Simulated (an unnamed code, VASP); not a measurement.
Two plane-wave programs on MoSeS

The input INCAR:

```
SYSTEM = MoSeS
  PREC = Accurate
  ENCUT = 520
  EDIFF = 1E-6
  ISMEAR = 0
  SIGMA = 0.04
  LREAL = .False.
  LASPH = .True.
  NELM = 100
  ALGO = Fast
  ISIF = 2
  LWAVE = .False.
  LCHARG = .False.
  LDIPOL = .True.
  IDIPOL = 3
  DIPOL = 0.5 0.5 0.625
  GGA = PS
  IVDW = 13
  NBANDS = 20
```

The input KPOINTS:

```
regular mesh
0
Gamma
  12 12 1
  0 0 0
```

POSCAR

```
MoSeS
1.0
    3.2176710955      0.0000000000      0.0000000000
   -1.6088355478      2.7865849097      0.0000000000
    0.0000000000      0.0000000000     24.7600000000
S Mo Se
1 1 1
Direct
    0.3333333333      0.6666666667      0.5616743389
    0.6666666667      0.3333333333      0.6229610194
    0.3333333333      0.6666666667      0.6911424796
```

Input for the unnamed code:

```yaml
crystal:
  lattice:
    - [3.2176710955, 0.0, 0.0]
    - [-1.6088355478, 2.7865849097, 0.0]
    - [0.0, 0.0, 24.76]
  atoms:
    - { symbol: S, position: [0.3333333333, 0.6666666667, 0.5616743389] }
    - { symbol: Mo, position: [0.6666666667, 0.3333333333, 0.6229610194] }
    - { symbol: Se, position: [0.3333333333, 0.6666666667, 0.6911424796] }
basis:
  ecutwfc: 420
kpoints:
  mp_grid: { grid: [12, 12, 1] }
hamiltonian:
  xc: pbesol
  dispersion: d4
  pseudopotentials: { kind: paw, paw: { folder: soft_1 } }
scf:
  occupations: { method: gaussian, width: 0.04 }
  n_extra_bands: 7
  max_iter: 160
output:
  forces: true
  eigenvalues: true
  write_density: true
  write_potential: true
  elf: true
  volumetric_format: npy
efield:
  axis: 3
  dipole_correction: true
```

Alike in both runs: task single point; functional PBEsol; dispersion D4; k mesh 12 × 12 × 1; occupations gaussian, width 0.04 eV; no spin polarisation.

```csv
,VASP,unnamed code
version,VASP 6.6.1,unnamed code
potentials or method,"VASP PAW PBE potentials, release 64 (S, Mo_sv, Se)","scalar-relativistic, plane waves, PAW"
plane-wave cutoff (eV),520,420
valence electrons in the cell,26,36
```

VASP gave:

| Item | Value |
| --- | --- |
| gap on the k mesh at the Fermi level (eV) | 1.65 |
| least direct gap on the mesh (eV) | 1.65 |
| rms of the force components (eV/Å) | 0.030 |

Problem. What did the unnamed code give for the same quantities?

Solution. gap on the k mesh at the Fermi level (eV): 1.65; least direct gap on the mesh (eV): 1.65; rms of the force components (eV/Å): 0.010.

Atom by atom the forces differ by 0.021 eV/Å (rms over components). The two sets of potentials don't hold the same shells in valence. The unnamed code warned: «pseudo_functional_mismatch».

Caveats: the PAW data sets were made with another functional, which shifts forces and pressure a little (VASP).

Run times:

- unnamed code: 7 s of wall time on 2 threads of an Intel Xeon Platinum 8375C (Ice Lake), started by `dft run input.yaml --threads 2 --pin off --max-ram 5120MiB --backend cpu --events-out ev --progress --plain --runs-dir out`.

Each time is that of a single run on a host shared with other jobs, which can slow it. A run may also have computed things that aren't shown. The unnamed code was a development build. These times show the scale of the cost.
